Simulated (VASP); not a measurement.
Band gaps of MgZnO₂ (space group R-3m) from VASP (PAW), without and with spin-orbit coupling. Semilocal levels are at their own relaxed cell, hybrids and mBJ at PBE's; 0.00 means no gap at that level.

The cell of the PBEsol run:

Space group R-3m, hexagonal axes (No. 166); a = 3.006 Å, b = 3.006 Å, c = 14.625 Å, α = 90.00°, β = 90.00°, γ = 120.00°

```json
[
 {"atom": "Mg", "site": "3a", "symmetry": "-3m", "x": "0.0000", "y": "0.0000", "z": "0.0000"},
 {"atom": "Zn", "site": "3b", "symmetry": "-3m", "x": "0.0000", "y": "0.0000", "z": "0.5000"},
 {"atom": "O", "site": "6c", "symmetry": "3m", "x": "0.0000", "y": "0.0000", "z": "0.2524"}
]
```
(The calculation used a cell of 4 atoms; values per cell refer to that cell.)

```json
[
 {"level": "PBEsol", "gap without SOC (eV)": "2.55", "gap with SOC (eV)": "(withheld)", "shift (eV)": "(withheld)"}
]
```

### Question
Fill in the missing entries.

### Answer

- PBEsol, gap with SOC (eV): 2.55
- PBEsol, shift (eV): 0.00 (no change at this rounding)

Only levels that ran to the end are used. Left out are those held back, those with too coarse a band path, GW runs whose mesh misses a band edge, hybrids' fits of cells that aren't cubic and levels without matching references; a question may draw on a part of the rest.

The structure comes from a computed database's MgZnO2 entry (R-3m); how it stands against other phases isn't given here. It was relaxed first. Symmetry was kept, so distortions that lower it aren't found.
